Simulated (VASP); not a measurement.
Computed with PBEsol GGA, VASP's PBE PAW potentials (set 64) (plane waves; VASP).

The input files of a VASP run:

KPOINTS:
```
Automatic mesh
0
Gamma
9 9 9
0 0 0
```

INCAR:
```
# general
SYSTEM  = Li2O
PREC    = Accurate
ENCUT   = 620
LREAL   = .False.
LASPH   = .True.

# electronic loop
EDIFF   = 1E-6
NELM    = 100
ALGO    = Normal

# smearing
ISMEAR  = 0
SIGMA   = 0.05

# functional
GGA     = PS

# ions
IBRION  = 2
NSW     = 40
ISIF    = 3
EDIFFG  = -0.02
PSTRESS = 450

# output
LWAVE   = .False.
LCHARG  = .False.
```

POSCAR:
```
Li2O
1.0
  0.0000000000   2.0734539376   2.0734539376
  2.0734539376   0.0000000000   2.0734539376
  2.0734539376   2.0734539376   0.0000000000
Li O
2 1
Cart
  1.0367269688   1.0367269688   1.0367269688
  3.1101809064   3.1101809064   3.1101809064
  0.0000000000   0.0000000000   0.0000000000
```

POTCAR, in this order: Li_sv O (PBE.64 set). Program: vasp_std.

Problem. Predict the energy per atom (σ→0), without the PV term.

Solution. 
energy per atom (σ→0): -451.4 kJ/mol-atom

File OSZICAR:
```
...
DAV:   7    -0.140216986486E+02   -0.45831E-02   -0.15316E-01   784   0.412E+00    0.155E+00
DAV:   8    -0.140341248077E+02   -0.12426E-01   -0.83902E-02   704   0.337E+00    0.299E-01
DAV:   9    -0.140336926434E+02    0.43216E-03   -0.95142E-03   858   0.903E-01    0.141E-01
DAV:  10    -0.140340557542E+02   -0.36311E-03   -0.22074E-03   746   0.522E-01    0.257E-02
DAV:  11    -0.140340512472E+02    0.45069E-05   -0.51262E-05   894   0.105E-01    0.893E-03
DAV:  12    -0.140340499044E+02    0.13428E-05   -0.85459E-06   802   0.357E-02    0.179E-03
DAV:  13    -0.140340499272E+02   -0.22788E-07   -0.81002E-07   606   0.988E-03
   1 F= -.90266174E+01 E0= -.90266174E+01  d E =-.902662E+01
```

The compound is Li2O in the antifluorite structure. It was relaxed first under an external pressure of 45 GPa. With PSTRESS set, F and E0 in the last line of OSZICAR are enthalpies, which include the PV term; the energies in the DAV lines don't.
